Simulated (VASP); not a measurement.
VASP runs on Ti₂Ag (space group I4/mmm) share one base input (PBEsol GGA, plane waves, VASP's PBE PAW potentials (set 64)) and change the settings named in each case.

### KPOINTS
```
K-points
0
G
11 11 11
```

INCAR:
```
SYSTEM  =  Ti2Ag
PREC  =  Accurate; ENCUT  =  300; LREAL  =  .False.
LASPH  =  .True.
EDIFF  =  1E-6; NELM  =  100; ALGO  =  Normal
LMAXMIX  =  4
ISMEAR  =  0; SIGMA  =  0.272
GGA  =  PS
ISIF  =  2
LWAVE  =  .False.; LCHARG  =  .False.
```

**POSCAR**
```
Ti2Ag
1
   -1.5031490000     1.5031490000     6.0343380000
    1.5031490000    -1.5031490000     6.0343380000
    1.5031490000     1.5031490000    -6.0343380000
Ti Ag
2 1
Direct
  0.3284900000   0.3284900000   0.0000000000
  0.6715100000   0.6715100000   0.0000000000
  0.0000000000   0.0000000000   0.0000000000
```

POTCAR, in this order: Ti_sv Ag (PBE.64 set). Program: vasp_std.

| change | E(σ→0) (eV/atom) | pressure (GPa) | largest force (eV/Å) | −TS (eV) |
|---|---|---|---|---|
| base run | -6.6873 | -9.54 | 0.079 | -0.0847 |
| GGA removed, POTCAR Ti_sv Ag (LDA.64 set) | -6.9455 | -13.13 | 0.107 | -0.0879 |
| GGA_COMPAT = .FALSE., LNONCOLLINEAR = .TRUE., LSORBIT = .TRUE., MAGMOM = 0.0 0.0 0.0 0.0 0.0 0.0 0.0 0.0 0.0, program vasp_ncl | -6.7010 | -9.58 | 0.072 | -0.0847 |
| KPOINTS 1×1×1 Γ-centred mesh | -8.9396 | -10.79 | 0.820 | -0.2434 |
 Energies of different potentials or functionals have different zeros. At this cut-off the stress carries a Pulay error, which pulls relaxed volumes low.

The structure comes from a computed database's Ti2Ag entry (I4/mmm); how it stands against other phases isn't given here. The cell was not relaxed at this level, forces remain on its atoms, and it may have been scaled. The electron count is odd and the run is not spin-polarised, which forces a metal.
